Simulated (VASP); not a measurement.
Computed with PBEsol GGA, VASP's PBE PAW potentials (set 64) (plane waves; VASP 6.6.1).

The input files of a VASP run:

**POSCAR**
```
MnSb
1.0
  1.9890044047  -3.4450567586   0.0000000000
  1.9890044047   3.4450567586   0.0000000000
  0.0000000000   0.0000000000   5.6554604289
Mn Sb
2 2
Cart
  0.0000000000   0.0000000000   2.8277302144
  0.0000000000   0.0000000000   0.0000000000
  1.9890044047   1.1483545496   1.4138651072
  1.9890044047  -1.1483545496   4.2415953217
```

KPOINTS:
```
Automatic mesh
0
Gamma
8 8 6
0 0 0
```

**INCAR**
```
# general
SYSTEM   =  MnSb
PREC     =  Accurate
ENCUT    =  480
LREAL    =  .FALSE.
LASPH    =  .TRUE.

# electronic loop
EDIFF    =  1E-7
NELM     =  100
ALGO     =  Normal
LMAXMIX  =  4

# smearing
ISMEAR   =  1
SIGMA    =  0.1

# functional
GGA      =  PS

# spin
ISPIN    =  2
MAGMOM   =  2.8 2.8 -0.1 -0.1

# ions
ISIF     =  2

# output
LWAVE    =  .FALSE.
LCHARG   =  .FALSE.
LORBIT   =  10
```

POTCAR, in this order: Mn_pv Sb (PBE.64 set). Program: vasp_std.

What VASP printed:

**OSZICAR**
```
       N       E                     dE             d eps       ncg     rms          rms(c)
DAV:   1     0.302086069053E+03    0.30209E+03   -0.18366E+04  4584   0.137E+03
DAV:   2    -0.137213201286E+02   -0.31581E+03   -0.30576E+03  4124   0.385E+02
DAV:   3    -0.303222398506E+02   -0.16601E+02   -0.16051E+02  4815   0.962E+01
DAV:   4    -0.306972700031E+02   -0.37503E+00   -0.37400E+00  4380   0.141E+01
DAV:   5    -0.307046011574E+02   -0.73312E-02   -0.73297E-02  4757   0.234E+00    0.161E+01
DAV:   6    -0.323310558721E+02   -0.16265E+01   -0.41594E+01  4289   0.628E+01    0.211E+01
DAV:   7    -0.283807503337E+02    0.39503E+01   -0.16790E+01  4122   0.441E+01    0.637E+00
DAV:   8    -0.284740300309E+02   -0.93280E-01   -0.87146E-01  4198   0.491E+00    0.288E+00
DAV:   9    -0.284610706534E+02    0.12959E-01   -0.21075E-01  4278   0.379E+00    0.112E+00
DAV:  10    -0.284626383128E+02   -0.15677E-02   -0.14992E-02  4325   0.828E-01    0.736E-01
DAV:  11    -0.284625651979E+02    0.73115E-04   -0.10862E-03  4601   0.284E-01    0.416E-01
DAV:  12    -0.284626856096E+02   -0.12041E-03   -0.98093E-04  4552   0.286E-01    0.191E-01
DAV:  13    -0.284627228606E+02   -0.37251E-04   -0.14052E-04  4487   0.872E-02    0.120E-01
DAV:  14    -0.284627248266E+02   -0.19660E-05   -0.59698E-05  4396   0.681E-02    0.534E-02
DAV:  15    -0.284627230462E+02    0.17803E-05   -0.58940E-06  4326   0.225E-02    0.186E-02
DAV:  16    -0.284627224280E+02    0.61825E-06   -0.46678E-07  4141   0.461E-03    0.553E-03
DAV:  17    -0.284627224936E+02   -0.65634E-07   -0.23465E-07  2714   0.401E-03
   1 F= -.28462722E+02 E0= -.28462315E+02  d E =-.122161E-02  mag=     5.9748
```

File OUTCAR:
```
------------------------ aborting loop because EDIFF is reached ----------------------------------------
  FORCE on cell =-STRESS in cart. coord.  units (eV):
  Direction    XX          YY          ZZ          XY          YZ          ZX
  --------------------------------------------------------------------------------------
  Total       -0.5131062     -0.5131062     -1.8581248     -0.0000000     -0.0000000      0.0000000
  in kB      -10.6068829    -10.6068834    -38.4109794     -0.0000000     -0.0000000      0.0000000
  external PRESSURE =     -19.8749153 kB  Pullay stress =       0.0000000 kB
  volume of cell :       77.51
      direct lattice vectors                 reciprocal lattice vectors
     1.989004405 -3.445056759  0.000000000     0.251382048 -0.145135490  0.000000000
     1.989004405  3.445056759  0.000000000     0.251382048  0.145135490  0.000000000
     0.000000000  0.000000000  5.655460429     0.000000000  0.000000000  0.176820263
 POSITION                                       TOTAL-FORCE (eV/Angst)
 -----------------------------------------------------------------------------------
      0.00000      0.00000      2.82773        -0.000000     -0.000000     -0.000000
      0.00000      0.00000      0.00000        -0.000000     -0.000000     -0.000000
      1.98900      1.14835      1.41387         0.000000     -0.000000     -0.000000
      1.98900     -1.14835      4.24160         0.000000      0.000000      0.000000
 -----------------------------------------------------------------------------------
    total drift:                                0.000000      0.000000      0.000000
  FREE ENERGIE OF THE ION-ELECTRON SYSTEM (eV)
  ---------------------------------------------------
  free  energy   TOTEN  =       -28.4627224936 eV

  energy  without entropy=      -28.4615008873  energy(sigma->0) =      -28.46231529

 total charge

# of ion       s       p       d       tot
------------------------------------------
    1        0.291   6.248   5.114  11.654
    2        0.291   6.248   5.114  11.654
    3        1.127   1.309   0.056   2.492
    4        1.127   1.309   0.056   2.492
--------------------------------------------------
tot          2.836  15.114  10.341  28.292

 magnetization (x)

# of ion       s       p       d       tot
------------------------------------------
    1        0.030   0.026   2.969   3.026
    2        0.030   0.026   2.969   3.026
    3       -0.000  -0.119   0.006  -0.114
    4       -0.000  -0.119   0.006  -0.114
--------------------------------------------------
tot          0.060  -0.186   5.950   5.824
```
(Selected blocks of OUTCAR.)

The compound is MnSb in the NiAs type structure. This cell was strained or had an atom moved on purpose.
